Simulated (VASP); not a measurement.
Method: PBE GGA, VASP's PBE PAW potentials (set 64) (plane waves; VASP).

Input for VASP

POSCAR:
```
SiC, (111) planes slid
1
    3.0829860000     0.0000000000     0.0000000000
   -1.5414930000     2.6699440000     0.0000000000
    0.1926870000     0.1112480000    15.1034830000
Si C
6 6
Direct
  0.9999920000   0.9999960000   0.0001000000
  0.6527690000   0.3263850000   0.1667670000
  0.3055470000   0.6527740000   0.3334330000
  0.9583250000   0.9791630000   0.5001000000
  0.6111030000   0.3055510000   0.6667670000
  0.2638810000   0.6319400000   0.8334330000
  0.9895750000   0.9947880000   0.1251000000
  0.6423530000   0.3211760000   0.2917670000
  0.2951310000   0.6475650000   0.4584330000
  0.9479080000   0.9739540000   0.6251000000
  0.6006860000   0.3003430000   0.7917670000
  0.2534640000   0.6267320000   0.9584330000
```

KPOINTS:
```
Automatic
0
gamma
6 6 1
```

**INCAR**
```
! general
SYSTEM =SiC, (111) planes slid
PREC   =Normal
ENCUT  =450
LREAL  =Auto
LASPH  =.TRUE.
SYMPREC=1E-4

! electronic loop
EDIFF  =1E-6
NELM   =100
NELMIN =4
ALGO   =Normal

! smearing
ISMEAR =0
SIGMA  =0.05

! functional
GGA    =PE

! output
LWAVE  =.FALSE.
LCHARG =.FALSE.
LORBIT =11
LVHAR  =.TRUE.
```

POTCAR, in this order: Si C (PBE.64 set). Program: vasp_std. Read from the step before: WAVECAR.

Task: What will the output report for the number of irreducible k-points (NKPTS), largest plane-wave count, number of space-group operations, FFT grid (NGX, NGY, NGZ)?

Result: 
```yaml
number of irreducible k-points (NKPTS): 13
largest_plane_wave_count: 2729
number_of_space_group_operations: 2
FFT grid (NGX, NGY, NGZ): 16 × 16 × 80
```

The cell is a supercell, built from SiC (zinc blende).
